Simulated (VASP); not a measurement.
Level of theory: rev-vdW-DF2, VASP's PBE PAW potentials (set 64) (plane waves; VASP).

VASP ran on this input.

KPOINTS:
```
Automatic mesh
0
Gamma
14 14 14
0 0 0
```

### INCAR
```
# general
SYSTEM   = NbN
PREC     = Accurate
ENCUT    = 520   # plane-wave cut-off (eV)
LREAL    = .FALSE.
LASPH    = .TRUE.   # aspherical one-centre terms

# electronic loop
EDIFF    = 1E-7   # SCF stop (eV)
NELM     = 100   # most electronic steps
ALGO     = Normal
LMAXMIX  = 4

# smearing
ISMEAR   = 1   # Methfessel-Paxton
SIGMA    = 0.1   # width (eV)

# functional
GGA      = MK
LUSE_VDW = .TRUE.
AGGAC    = 0.0
PARAM1   = 0.1234568
PARAM2   = 0.7114
ZAB_VDW  = -1.8867

# ions
ISIF     = 2

# output
LWAVE    = .FALSE.
LCHARG   = .FALSE.
```

**POSCAR**
```
NbN
1
    0.0000000000     2.2453089920     2.2453089920
    2.2453089920     0.0000000000     2.2453089920
    2.2453089920     2.2453089920     0.0000000000
Nb N
1 1
Direct
  0.0000000000   0.0000000000   0.0000000000
  0.5000000000   0.5000000000   0.5000000000
```

POTCAR, in this order: Nb_sv N (PBE.64 set). Program: vasp_std.

Problem. Estimate the energy per atom (σ→0), pressure, band gap (on the k-mesh).

Solution. 
```json
{
 "energy per atom (σ→0)": "-8.580 eV/atom",
 "band gap (on the k-mesh)": "none (metal, semimetal or under 0.01 eV)",
 "pressure": "-16.24 GPa"
}
```

### OSZICAR
```
...
DAV:   9    -0.171601747329E+02    0.41116E-02   -0.36169E-02  3823   0.217E+00    0.458E-01
DAV:  10    -0.171601014751E+02    0.73258E-04   -0.20013E-03  3861   0.572E-01    0.149E-01
DAV:  11    -0.171599966735E+02    0.10480E-03   -0.87312E-04  3790   0.302E-01    0.472E-02
DAV:  12    -0.171599922067E+02    0.44668E-05   -0.71509E-05  3532   0.905E-02    0.722E-03
DAV:  13    -0.171599918637E+02    0.34308E-06   -0.49806E-06  4328   0.264E-02    0.465E-03
DAV:  14    -0.171599920005E+02   -0.13688E-06   -0.23978E-07  2443   0.718E-03    0.167E-03
DAV:  15    -0.171599920733E+02   -0.72777E-07   -0.44703E-08  1767   0.330E-03
   1 F= -.17159992E+02 E0= -.17159815E+02  d E =-.532493E-03
```

The compound is NbN in the rock salt structure, the cubic δ form, which competes with hexagonal ones. This cell is one point of a volume scan, at 1.06 of the reference volume. VASP warned that the highest band is occupied, so more bands are needed.
